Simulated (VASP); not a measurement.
A run of VASP 6.6.1 is set up as follows.

File INCAR:

```
SYSTEM = MgZr2O3
PREC = Normal
ENCUT = 520
EDIFF = 1E-4
ISMEAR = 0
SIGMA = 0.15
LREAL = .False.
LASPH = .True.
NELM = 60
ALGO = Fast
ISIF = 3
LWAVE = .False.
LCHARG = .False.
GGA = PE
IBRION = 2
NSW = 24
EDIFFG = -0.08
```

Contents of KPOINTS:

```
regular mesh
0
Gamma
  5 5 2
  0 0 0
```

The input POSCAR:

```
MgZr2O3
1.0
    3.5376208800      0.0000000000      0.0000000000
   -1.7688104400      3.0636695500      0.0000000000
    0.0000000000      0.0000000000      7.6174108700
Mg Zr O
1 2 3
Direct
    0.0000000000      0.0000000000      0.0000000000
    0.3333333300      0.6666666700      0.2422890100
    0.3333333300      0.6666666700      0.7577109900
    0.0000000000      0.0000000000      0.5000000000
    0.6666666700      0.3333333300      0.0000000000
    0.6666666700      0.3333333300      0.5000000000
```

Potentials or basis: VASP PAW PBE potentials, release 64 (Mg, Zr_sv, O).

Launch:

```sh
$ cat potpaw_PBE.64/Mg/POTCAR potpaw_PBE.64/Zr_sv/POTCAR potpaw_PBE.64/O/POTCAR > POTCAR
$ mpirun -np 1 vasp_std > vasp.out
```

Q: What does it give for the relaxed volume?

A: 14.36 Å³/atom.

Q: Estimate the band gap on the k mesh.

A: None (metal or under the smearing width).

Step by step:
| step | energy change (eV) | largest force (eV/Å) | pressure (GPa) | volume (Å³) |
| --- | --- | --- | --- | --- |
| 1 | 0.0000 | 5.2804 | 0.02 | 82.56 |
| 2 | -2.7352 | 5.0170 | -5.37 | 82.48 |
| 3 | 17.7902 | 105.9404 | 104.93 | 80.94 |
| 4 | -1.9016 | 5.4155 | -4.98 | 82.45 |
| 5 | -5.2036 | 1.6004 | -1.35 | 81.93 |
| 6 | -5.0395 | 3.0094 | 2.28 | 81.72 |
| 7 | -5.3086 | 1.0021 | -2.43 | 81.88 |
| 8 | -5.3099 | 0.3586 | -1.66 | 81.85 |
| 9 | -5.5364 | 1.8186 | 8.30 | 79.48 |
| 10 | -5.5440 | 1.4754 | 6.71 | 79.83 |
| 11 | -5.7342 | 0.0200 | 4.31 | 81.43 |
| 12 | -5.7524 | 0.8818 | 3.03 | 82.51 |
| 13 | -5.7562 | 0.6995 | 3.38 | 82.25 |
| 14 | -5.7983 | 0.6226 | 1.26 | 84.09 |
| 15 | -5.8186 | 0.5138 | -1.24 | 86.54 |
| 16 | -5.8273 | 0.1257 | 0.11 | 86.34 |
| 17 | -5.8275 | 0.0233 | -0.09 | 86.37 |
| 18 | -5.8295 | 0.0119 | 0.28 | 86.29 |
| 19 | -5.8304 | 0.0343 | 0.65 | 86.16 |

Caveat: the k mesh is coarse (spacing up to 0.41 Å⁻¹), so the values aren't converged; the relaxation stopped at a loose force limit of 0.08 eV/Å, so its end isn't a converged minimum.

Cost: the PBE cell relaxation behind this (6 atoms in its input) took 2.6 min of wall time on one MPI rank of Intel Xeon 6975P-C (Granite Rapids). The host was shared with other jobs.
